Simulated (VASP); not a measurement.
Level of theory: rev-vdW-DF2, VASP's PBE PAW potentials (set 64) (plane waves; VASP 6.6.1).

A VASP calculation is set up with these files.

### INCAR
```
SYSTEM = IrO2
PREC = Accurate
ENCUT = 520
EDIFF = 1E-6
NELM = 100
ALGO = Normal
LREAL = .FALSE.
LASPH = .TRUE.
ISMEAR = 1
SIGMA = 0.1
GGA = MK
PARAM1 = 0.1234568
PARAM2 = 0.7114
ZAB_VDW = -1.8867
LUSE_VDW = .TRUE.
AGGAC = 0.0
LMAXMIX = 6
LWAVE = .FALSE.
LCHARG = .FALSE.
IBRION = 2
ISIF = 3
NSW = 60
EDIFFG = -0.02
```

KPOINTS:
```
Automatic mesh
0
Gamma
6 6 9
0 0 0
```

### POSCAR
```
IrO2
1
    4.4861766342    -0.0000000000     0.0000000000
    0.0000000000     4.4861766342     0.0000000000
    0.0000000000     0.0000000000     3.1623835561
Ir O
2 4
Direct
  0.0000000000   0.0000000000   0.0000000000
  0.5000000000   0.5000000000   0.5000000000
  0.3086788686   0.3086788686   0.0000000000
  0.8086788686   0.1913211314   0.5000000000
  0.1913211314   0.8086788686   0.5000000000
  0.6913211314   0.6913211314   0.0000000000
```

POTCAR, in this order: Ir O (PBE.64 set). Program: vasp_std.

Energy and stress use the plane-wave basis of the starting cell. Unless said otherwise, spin-orbit coupling is left out, though it shifts the bands of the heavy elements here.

Problem. Predict the energy per atom (σ→0), volume per atom, band gap (on the k-mesh).

Solution. 
* **energy per atom (σ→0)**: -5.481 eV/atom
* **band gap (on the k-mesh)**: none (metal, semimetal or under 0.01 eV)
* **volume per atom**: 10.82 Å³/atom

OSZICAR:
```
...
   5 F= -.32888198E+02 E0= -.32888545E+02  d E =-.534072E-04
       N       E                     dE             d eps       ncg     rms          rms(c)
DAV:   1    -0.328883667118E+02   -0.16833E-03   -0.31427E-02  2502   0.139E+00    0.107E-01
DAV:   2    -0.328883672098E+02   -0.49805E-06   -0.10322E-03  3272   0.270E-01    0.630E-02
DAV:   3    -0.328883363158E+02    0.30894E-04   -0.66430E-05  3262   0.749E-02    0.266E-02
DAV:   4    -0.328883346439E+02    0.16719E-05   -0.11009E-05  3127   0.248E-02    0.927E-03
DAV:   5    -0.328883346131E+02    0.30813E-07   -0.99242E-07  1410   0.854E-03
   6 F= -.32888335E+02 E0= -.32888680E+02  d E =-.190383E-03
```

The compound is IrO2 in the rutile structure. This run relaxes it. Symmetry was kept, so distortions that lower it aren't found.
